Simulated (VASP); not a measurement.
```xyz
16
Lattice="3.1697 0.0000 0.0000 0.0000 3.1697 0.0000 0.0000 0.0000 32.9727" Properties=species:S:1:pos:R:3 pbc="T T T"
Nb     3.1697     1.5848     8.7606
Nb     1.5848     3.1697    10.8933
Nb     0.0000     1.5848    13.1035
Nb     1.5848     3.1697    15.3856
Nb     3.1697     1.5848    17.5871
Nb     1.5848     0.0000    19.8692
Nb     0.0000     1.5848    22.0794
Nb     1.5848     0.0000    24.2121
C      3.1697     1.5848    10.8485
C      1.5848     0.0000     8.5796
C      3.1697     1.5848    15.3476
C      1.5848     0.0000    13.1231
C      0.0000     1.5848    19.8496
C      1.5848     3.1697    17.6251
C      3.1697     1.5848    24.3931
C      1.5848     0.0000    22.1242
```

The numbers are results of PBE GGA, VASP's PBE PAW potentials (set 64) (plane waves; VASP 6.6.1), not measurements. Numerical set-up: PREC = Normal, 450 eV cut-off, 9×9×1 Γ-centred mesh, first-order Methfessel-Paxton smearing of 0.10 eV, potentials Nb_sv C.

Problem. What does the run give for the energy per atom (σ→0), band gap (on the k-mesh) with the smallest direct gap where there is one?

Solution. 
The band gap (on the k-mesh) is none (metal, semimetal or under 0.01 eV) and the energy per atom (σ→0) is -10.162 eV/atom.

Total energies compare only between runs with the same potentials, cut-off and functional.

The cell is a thin slab with vacuum, built from NbC (rock salt): (100) face.
